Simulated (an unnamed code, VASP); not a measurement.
# Cross-check of Te2Pd between VASP and the unnamed code

Wanted: the spread between two codes on one cell, functional and k mesh. The cell is taken from a series of runs on this material, whose earlier steps may have relaxed, scaled, displaced or heated it; both programs get it as it stands.

Program: the unnamed code. Level of theory: plane waves, with VASP 6.6.1 beside it; PBEsol. Results are calculated unless marked as measured.

## (1) The structure

The cell holds 3 atoms: 1 Pd and 2 Te. Cell: a = 4.083 Å, b = 4.083 Å, c = 30.424 Å, α = 90.0°, β = 90.0°, γ = 120.0°. Vacuum lies along c.

## (2) the unnamed code: zone-centre phonons, PBEsol

The unnamed code runs on its PAW soft_1 files.

Second derivatives magnify differences that forces hide, and they need a tight electronic threshold.

input.yaml

```yaml
crystal:
  lattice:
    - [4.0832950509, 0.0, 0.0]
    - [-2.0416475254, 3.5362372452, 0.0]
    - [0.0, 0.0, 30.424]
  atoms:
    - { symbol: Pd, position: [0.0, 0.0, 0.328687878] }
    - { symbol: Te, position: [0.3333333333, 0.6666666667, 0.3713946995] }
    - { symbol: Te, position: [0.6666666667, 0.3333333333, 0.2859810565] }
  periodic: [true, true, false]
kpoints:
  mp_grid: { grid: [12, 12, 1] }
hamiltonian:
  xc: pbesol
  pseudopotentials: { kind: paw, paw: { folder: soft_1 }, xc_functional: pbe }
scf:
  occupations: { method: fixed }
output:
  eigenvalues: true
phonons:
  method: dfpt
```

Command:

```sh
> dft run input.yaml --threads 4 --pin off --max-ram 16384MiB --backend cpu --events-out ev --progress --plain --runs-dir out
```

Numbers of over 12 decimals in the logs are rounded to 6 here.

Log:

```text
Warning: crystal.symmetry: narrowed to the stabiliser of the run's FFT grids — unitary ops 12 → 6. A phonons.method: dfpt run fills in the rows of the dynamical matrix that it does not solve by its symmetry operations, which is exact only for operations that map its FFT grids onto themselves: filled in by any other, the frequencies could depend on the order in which like atoms are typed, or, by more than the grids' own error, on where the crystal sits among the grids' points. Excluded: 6 operations. The run can therefore solve more perturbations, solve them on more k-points, or both, and cost more. [rest of the remark cut]
Engine: dft, x86_64-unknown-linux-gnu
Pseudopotentials: kind: paw
Pseudopotential: Pd, paw, valence charge 18, recommended cutoff 420 eV (normal), soft_1/Pd.paw
Pseudopotential: Te, paw, valence charge 16, recommended cutoff 420 eV (normal), soft_1/Te.paw
Functional definition: PBEsol
  exchange = pbesol_x
  correlation = pbesol_c
Crystal: 3 atoms, lattice volume = 439.307 Å³
Basis set: ecut = 420 eV, 8585 PW (Γ), exchange–correlation on 60×60×432 points (8 copies of the dense FFT grid, shifted against one another)
Bands: 30, of which v1, the nominal top of the filled ones, is band 25 counted from 1 (24 counted from 0)
Symmetry: 12 space group operations
k-points: 43 of 144 (irreducible under 2 space group operations, time reversal used)
Non-local potential: Pd, projectors of the file, l = 0: 2, l = 1: 2, l = 2: 2, l = 3: 1
Non-local potential: Te, projectors of the file, l = 0: 2, l = 1: 2, l = 2: 2, l = 3: 1
PAW form: soft (Blöchl's): semilocal exchange-correlation on the pseudo side does not see the compensation charge
PAW frozen core: Pd, regenerated for the run's functional, and the local potential with it (the file was generated under x = pbe(κ = 0.804, μ = 0.219515), c = pbe(β = 0.066725))
PAW frozen core: Te, regenerated for the run's functional, and the local potential with it (the file was generated under x = pbe(κ = 0.804, μ = 0.219515), c = pbe(β = 0.066725))
PAW one-centre angular grid: Pd, 590 points (default); XC on 64 Gauss nodes
PAW one-centre angular grid: Te, 590 points (default); XC on 64 Gauss nodes
Initial density: superposition of atomic densities (neutral atoms: chi_scale 0, normalization atom)
Initial wavefunctions: pseudopotential atomic-orbital guess
Functional: x = pbesol(κ = 0.804, μ = 0.123457), c = pbesol(β = 0.046)
SCF iter   1: F=—  HF=-20714.129431 eV  |F-HF|=—  |Δ(HF+E_count)|=         —  Δρ=6.33e-2  dr2=2.68e1  ethr=3.10e-3  ⟨swp⟩=6.8  Hψ=6272  notcnv=0  defer=129
preconditioner: auto → Resta (q_TF=auto, 1.899 Å⁻¹)  ε∞=2.1  [insulator: Δε(μ)=1.128 eV  Ē_g=7.894 eV  n_scr=60 (ndim 8)  ℏωp=8.3 eV  f_vac=0.778  ε∞_Penn≈2.1  vacuum switching on, ρ_ref=4.5e-3 e/Å³]
SCF iter   2: F=—  HF=-20716.980845 eV  |F-HF|=—  |Δ(HF+E_count)|=    2.85e0  Δρ=6.68e-2  dr2=2.92e1  ethr=3.10e-3  ⟨swp⟩=5.7  Hψ=5098  notcnv=0  defer=128
SCF iter   3: F=—  HF=-20710.702340 eV  |F-HF|=—  |Δ(HF+E_count)|=    6.28e0  Δρ=1.33e-2  dr2=1.28e0  ethr=3.10e-3  ⟨swp⟩=4.3  Hψ=3778  notcnv=0  defer=129
SCF iter   4: F=—  HF=-20710.582294 eV  |F-HF|=—  |Δ(HF+E_count)|=   1.20e-1  Δρ=1.01e-2  dr2=6.81e-1  ethr=2.55e-3  ⟨swp⟩=3.7  Hψ=2637  notcnv=0  defer=129
SCF iter   5: F=—  HF=-20710.505137 eV  |F-HF|=—  |Δ(HF+E_count)|=   7.72e-2  Δρ=3.62e-3  dr2=9.38e-2  ethr=1.36e-3  ⟨swp⟩=2.0  Hψ=2115  notcnv=0  defer=129
SCF iter   6: F=—  HF=-20710.490924 eV  |F-HF|=—  |Δ(HF+E_count)|=   1.42e-2  Δρ=1.95e-3  dr2=2.88e-2  ethr=1.88e-4  ⟨swp⟩=2.0  Hψ=1818  notcnv=0  defer=129
SCF iter   7: F=—  HF=-20710.487201 eV  |F-HF|=—  |Δ(HF+E_count)|=   3.72e-3  Δρ=4.85e-4  dr2=2.12e-3  ethr=5.77e-5  ⟨swp⟩=2.2  Hψ=1800  notcnv=0  defer=129
SCF iter   8: F=—  HF=-20710.486702 eV  |F-HF|=—  |Δ(HF+E_count)|=   4.98e-4  Δρ=2.53e-4  dr2=4.63e-4  ethr=4.24e-6  ⟨swp⟩=2.6  Hψ=1905  notcnv=0  defer=129
SCF iter   9: F=—  HF=-20710.486626 eV  |F-HF|=—  |Δ(HF+E_count)|=   7.59e-5  Δρ=3.47e-5  dr2=8.14e-6  ethr=9.26e-7  ⟨swp⟩=3.3  Hψ=2441  notcnv=0  defer=129
SCF iter  10: F=—  HF=-20710.486630 eV  |F-HF|=—  |Δ(HF+E_count)|=   4.18e-6  Δρ=1.51e-5  dr2=1.57e-6  ethr=1.63e-8  ⟨swp⟩=3.2  Hψ=2819  notcnv=0  defer=129
SCF iter  11: F=—  HF=-20710.486705 eV  |F-HF|=—  |Δ(HF+E_count)|=   7.50e-5  Δρ=1.55e-6  dr2=2.27e-8  ethr=3.14e-9  ⟨swp⟩=3.0  Hψ=2066  notcnv=0  defer=128
SCF iter  12: F=—  HF=-20710.486705 eV  |F-HF|=—  |Δ(HF+E_count)|=   5.34e-9  Δρ=3.58e-7  dr2=7.50e-10  ethr=4.55e-11  ⟨swp⟩=4.2  Hψ=2956  notcnv=0  defer=127
SCF iter  13: F=—  HF=-20710.486705 eV  |F-HF|=—  |Δ(HF+E_count)|=  2.18e-11  Δρ=1.48e-7  dr2=1.15e-10  ethr=1.00e-12  ⟨swp⟩=32.9  Hψ=15750  notcnv=0
SCF iter  14: F=-20710.486705 eV  HF=-20710.486705 eV  |F-HF|=7.64e-11  |Δ(HF+E_count)|=  7.64e-11  Δρ=1.70e-8  dr2=1.89e-12  ethr=1.00e-12  ⟨swp⟩=8.3  Hψ=7063  notcnv=0
SCF 1 converged in 14 iterations: F = -20710.486705 eV  dr2 = 1.89e-12
  greatest PAW one-centre occupation: 0.999 electrons in one spin orbital (limit 2), on the Pd atom at site 0 (counted from 0), in its partial waves of l = 0
DFPT response loops at Γ: preconditioner auto → none (the input reference at scf.mixing.eps_inf says where Resta's filter doesn't serve); β = 0.50; Broyden in place of MSR1
SCF converged after 14 iterations
Free energy (F): -20710.486705 eV
Harris-Foulkes:  -20710.486705 eV  (|F-HF|=7.64e-11)
Internal energy: -20710.486705 eV  (E = F + TS)
E sigma→0 (E₀):  -20710.486705 eV
Fermi energy:    -4.754714 eV
--- Per-component energies (eV) ---
  E_band       = -1554.081168
  E_kinetic    = 791.833044
  E_local      = -104070.476445  (includes V_loc(G=0)·N_el)
  E_nonlocal   = 507.026762
  E_hartree    = 51405.772300
  E_xc         = -380.487897
  E_vxc        = -378.166622  (∫ρ·V_xc dr)
  E_paw        = -12930.470984  (= ΣΔE_a)
  E_vpaw       = -1215.842930  (= ΣTr[D̂ρ^β])
  E_aug_tail   = 0.000384  (compensation charges beyond the density's cutoff)
  E_ewald      = 43965.263983
  E_core_change = 1.052148  (= ΣΔE_core)
  E_smearing   = -0.000000  (= −TS)
  E_closure    = 0.000000  (closes the sum)
  Σ components = -20710.486705   (vs F -20710.486705, Δ=0.00e0)
--- Band table (eV; the first three rows and the last of 43) ---
  k-point 0: bands = [... 21 lower, -6.5116, -5.2622, -4.8576, -4.8576, -3.1287, -3.1287, -0.7951 (-0.7952°), -0.7316, ... 1 higher]
  k-point 1: bands = [... 21 lower, -6.6013, -5.2361, -5.1022, -4.9739, -3.4965, -3.1688, -0.5690 (-0.5699°), -0.5218, ... 1 higher]
  k-point 2: bands = [... 21 lower, -6.8930, -5.8233, -5.3137, -4.8466, -4.2211, -3.2191, -0.2964 (-0.2973°), -0.1884, ... 1 higher]
  k-point 42: bands = [... 21 lower, -7.9090, -7.1447, -6.9033, -5.8481, -4.2351, -3.6095, 0.5154 (0.5154°), 0.7409, ... 1 higher]
  ° read free of the cell's end (the report's vacuum.weakly_bound_levels)
--- Phonons (Γ-DFPT): 6 representative perturbations + reference, on 43 of 144 k-points (Σ response iterations 24) ---
  ASR residual: 3.158e-5 → 0.000e0 eV/Å²; symmetrization residual: 1.887e-5 eV/Å²
  The last average, over the group as it would stand without the narrowing to the FFT grids, took up to 3.972e-6 eV/Å² of the zone centre's force constants
  ASR residual per site (eV/Å²): 3.16e-5 1.50e-5 8.97e-6
  Γ frequencies (cm⁻¹): 0.00 0.00 0.00 117.60 117.60 137.30 181.72 181.72 193.43
  non-analytic LO–TO correction: not included (Born effective charges unavailable; polar crystals: no LO–TO splitting at Γ)
```

Elapsed: 38 s, on 4 threads of AMD EPYC 9R45 (Zen 5), shared host; peak memory 2.1 GiB.

The column dr2 measures how far the density is from self-consistency, as an energy; F and HF (Harris–Foulkes) agree once it is small.

(Part 1 of 2 ends here.)

[Lines on the potential files, build, host, timing and source positions are cut from VASP's logs without a mark.]

[Logs are printed without paths, hosts, clocks, repeated set-up lines and the standing remarks that a program may print on its own settings, such as how far it seeks lower states.]

[Hosts, paths, dates, database ids (printed as entryN), source tags and the programs' standing remarks are cut or masked in the printed files.]

[VASP runs that did not converge can be left out without a line of their own.]
